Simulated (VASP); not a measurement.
# CdNH₂F: constrained RPA: how the levels kept from screening move one pair's Coulomb integrals

CdNH₂F, molecule in box, 5 atoms in the cell. PBE, constrained RPA for the effective Coulomb interaction; PAW potentials N_GW, Cd_GW, F_GW, H_GW (PBE set).

Room added around the molecule (Å): 8; Target states: HOMO and LUMO; Empty bands asked for: 366; Cutoff of the response function (eV): 80.

## Input

INCAR.step1:
```
SYSTEM = CdH2NF
ENCUT = 490 ; PREC = Accurate
ISMEAR = -1 ; SIGMA = 0.02
LASPH = .True. ; EDIFF = 1E-7
GGA = PE ; ALGO = Normal
NELM = 150 ; LWAVE = .True.
LCHARG = .False.
```

INCAR.step2, as INCAR.step1 but for:
```
- NELM = 150
+ NELM = 40
+ NELMIN = 12
+ NBANDS = 379
+ LOPTICS = .True.
```

INCAR.step3:
```
SYSTEM = CdH2NF
ENCUT = 490 ; PREC = Accurate
ISMEAR = -1 ; SIGMA = 0.02
LASPH = .True. ; GGA = PE
ALGO = CRPA ; NBANDS = 380
ENCUTGW = 80 ; PRECFOCK = Fast
LOCALIZED_BASIS = BLOCH ; LWAVE = .False.
LCHARG = .False. ; NTARGET_STATES = 13 14
```

INCAR.step4, as INCAR.step3 but for:
```
+ NCRPA_BANDS = 13 14
```

INCAR.step5 to INCAR.step6 change the same tag again: NCRPA_BANDS = 11 12 13 14 15, 11 12 13 14 15 16.

KPOINTS:
```
k-points
0
Gamma
  1 1 1
```

POSCAR:
```
CdH2NF
1.0
   10.6100000000      0.0000000000      0.0000000000
    0.0000000000     11.5700000000      0.0000000000
    0.0000000000      0.0000000000      9.9100000000
N Cd F H
1 1 1 2
Direct
    0.4357492900      0.6222169400      0.4820433900
    0.5241658800      0.4785436500      0.5417507600
    0.6228935000      0.3459075200      0.5964127100
    0.3771065000      0.6055013000      0.4035872900
    0.3806597600      0.6540924800      0.5569677100
```

Commands (each step's output is kept before the next begins):
```
cat potpaw_PBE.64/N_GW/POTCAR potpaw_PBE.64/Cd_GW/POTCAR potpaw_PBE.64/F_GW/POTCAR potpaw_PBE.64/H_GW/POTCAR > POTCAR
cp INCAR.step1 INCAR
mpirun -np 4 vasp_std > vasp.out
cp INCAR.step2 INCAR
mpirun -np 4 vasp_std > vasp.out
cp INCAR.step3 INCAR
mpirun -np 4 vasp_std > vasp.out
rm WFULL*.tmp
cp INCAR.step4 INCAR
mpirun -np 4 vasp_std > vasp.out
rm WFULL*.tmp
cp INCAR.step5 INCAR
mpirun -np 4 vasp_std > vasp.out
rm WFULL*.tmp
cp INCAR.step6 INCAR
mpirun -np 4 vasp_std > vasp.out
```

## Result

- Smallest screened Coulomb mean in the table (eV): 6.76
- Largest (eV): 6.95

The same integrals with different levels kept from screening:

| Transitions left out of the screening | Number of target states | Screened Coulomb mean (eV) | Screened exchange between states (eV) | Bare exchange between states (eV) |
|---|---|---|---|---|
| nothing | 2 | 6.76 | 0.28 | 0.62 |
| HOMO and LUMO (bands 13 to 14) | 2 | 6.84 | 0.33 | 0.62 |
| HOMO-2 to LUMO+1 (bands 11 to 15) | 2 | 6.85 | 0.33 | 0.62 |
| HOMO-2 to LUMO+2 (bands 11 to 16) | 2 | 6.95 | 0.35 | 0.62 |

Target levels:

| Band | Energy (eV) | Occupation |
|---|---|---|
| 13 | -5.90 | 1.00 |
| 14 | -2.04 | 0.00 |

VASP 6.6.1 took 177 s on 4 cores (AMD EPYC 7R43 (Zen 3)), a shared host.
